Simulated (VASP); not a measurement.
# GeCH₃OF: constrained RPA: how the levels kept from screening move one pair's Coulomb integrals

GeCH₃OF, molecule in box, 7 atoms in the cell. PBE, constrained RPA for the effective Coulomb interaction; PAW potentials C_GW, O_GW, Ge_d_GW, F_GW, H_GW (PBE set).

Room added around the molecule (Å): 8; Target states: HOMO and LUMO; Empty bands asked for: 389; Cutoff of the response function (eV): 80.

## Input

INCAR.step1:
```
SYSTEM = GeH3COF
  ENCUT = 490
  PREC = Accurate
  ISMEAR = -1
  SIGMA = 0.02
  LASPH = .True.
  EDIFF = 1E-7
  GGA = PE
  ALGO = Normal
  NELM = 150
  LWAVE = .True.
  LCHARG = .False.
```

INCAR.step2, as INCAR.step1 but for:
```
- NELM = 150
+ NELM = 40
+ NELMIN = 12
+ NBANDS = 406
+ LOPTICS = .True.
```

INCAR.step3:
```
SYSTEM = GeH3COF
  ENCUT = 490
  PREC = Accurate
  ISMEAR = -1
  SIGMA = 0.02
  LASPH = .True.
  GGA = PE
  ALGO = CRPA
  NBANDS = 408
  ENCUTGW = 80
  PRECFOCK = Fast
  LOCALIZED_BASIS = BLOCH
  LWAVE = .False.
  LCHARG = .False.
  NTARGET_STATES = 17 18
```

INCAR.step4, as INCAR.step3 but for:
```
+ NCRPA_BANDS = 17 18
```

INCAR.step5 to INCAR.step6 change the same tag again: NCRPA_BANDS = 16 17 18 19, 15 16 17 18 19 20.

KPOINTS:
```
k-points
0
Gamma
  1 1 1
```

POSCAR:
```
GeH3COF
1.0
   10.9400000000      0.0000000000      0.0000000000
    0.0000000000     11.1500000000      0.0000000000
    0.0000000000      0.0000000000     10.6000000000
C O Ge F H
1 1 1 1 3
Direct
    0.4564625200      0.5812780200      0.5463018800
    0.5403016400      0.5931793800      0.4456603700
    0.6343875700      0.4824260100      0.3771226400
    0.5910329000      0.3586681600      0.4712924500
    0.4524680100      0.4894663700      0.5820471600
    0.4835923200      0.6413318400      0.6228773600
    0.3656124300      0.6079148000      0.5137358500
```

Commands (each step's output is kept before the next begins):
```
cat potpaw_PBE.64/C_GW/POTCAR potpaw_PBE.64/O_GW/POTCAR potpaw_PBE.64/Ge_d_GW/POTCAR potpaw_PBE.64/F_GW/POTCAR potpaw_PBE.64/H_GW/POTCAR > POTCAR
cp INCAR.step1 INCAR
mpirun -np 4 vasp_std > vasp.out
cp INCAR.step2 INCAR
mpirun -np 4 vasp_std > vasp.out
cp INCAR.step3 INCAR
mpirun -np 4 vasp_std > vasp.out
rm WFULL*.tmp
cp INCAR.step4 INCAR
mpirun -np 4 vasp_std > vasp.out
rm WFULL*.tmp
cp INCAR.step5 INCAR
mpirun -np 4 vasp_std > vasp.out
rm WFULL*.tmp
cp INCAR.step6 INCAR
mpirun -np 4 vasp_std > vasp.out
```

## Result

- Smallest screened Coulomb mean in the table (eV): 6.96
- Largest (eV): 7.03

The same integrals with different levels kept from screening:

| Transitions left out of the screening | Number of target states | Screened Coulomb mean (eV) | Screened exchange between states (eV) | Bare exchange between states (eV) |
|---|---|---|---|---|
| nothing | 2 | 6.96 | 0.26 | 0.56 |
| HOMO and LUMO (bands 17 to 18) | 2 | 6.97 | 0.32 | 0.56 |
| HOMO-1 to LUMO+1 (bands 16 to 19) | 2 | 6.99 | 0.32 | 0.56 |
| HOMO-2 to LUMO+2 (bands 15 to 20) | 2 | 7.03 | 0.38 | 0.56 |

Target levels:

| Band | Energy (eV) | Occupation |
|---|---|---|
| 17 | -6.66 | 1.00 |
| 18 | -2.43 | 0.00 |

VASP 6.6.1 took 319 s on 4 cores (AMD EPYC 7R13 (Zen 3)), a shared host.
